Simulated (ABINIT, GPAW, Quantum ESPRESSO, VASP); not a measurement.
# Ba (Cmcm, 2 atoms in the cell) computed with different codes at matched settings

Self-consistent single point.

```xyz
2
Lattice="2.1565 3.9121 0.0000 -2.1565 3.9121 0.0000 0.0000 0.0000 7.2693" Properties=species:S:1:pos:R:3 pbc="T T T"
Ba    -2.1565    -1.1705    -5.4520
Ba    -2.1565     1.1705    -1.8173
```

All programs got the same cell, k-point mesh and kind of occupations (in Quantum ESPRESSO's words: occupations = smearing; smearing = gauss; degauss = 0.019992 Ry; K_POINTS = automatic 6 6 3 0 0 0); potentials, basis and cutoffs are each program's usual ones.

```tsv
code	model	pressure (GPa)	largest force (eV/Å)	cutoff
Quantum ESPRESSO	PBEsol, PseudoDojo standard norm-conserving (PBESOL) pseudopotentials	-0.39	0.047	60 Ry
VASP	PBEsol, VASP's PBE PAW potentials (set 64)	-0.33	0.048	300 eV
GPAW	PBEsol, GPAW PAW datasets PBEsol (made by gpaw-setup)	-0.33	0.048	550 eV
ABINIT	PBEsol, norm-conserving pseudopotentials (PseudoDojo nc-sr-04 PBEsol standard)	-0.39	0.047	762 eV
```

The spread over the programs that give each value: pressure within 0.06 GPa; largest force within 0.001 eV/Å.

The starting cell comes from a database of computed structures (which also holds hypothetical and non-ambient phases and stackings), without a prior relaxation at this level. Its lattice was rescaled by a random factor within 2.5 % of one.

Why do the programs differ, and what cannot be compared?

Differences of this kind can come from the potentials, where these differ, and from what each basis and cutoff leave unconverged. The zero of total energies and Fermi levels follows the potentials and each program's conventions, so they are not compared here.

VASP's run is marked for a possible Pulay error in its stress at this cutoff; no cutoff test was made.

Left out of this page: unnamed code, CP2K, Elk, FLEUR and SIESTA (not drawn, or without a comparable value).
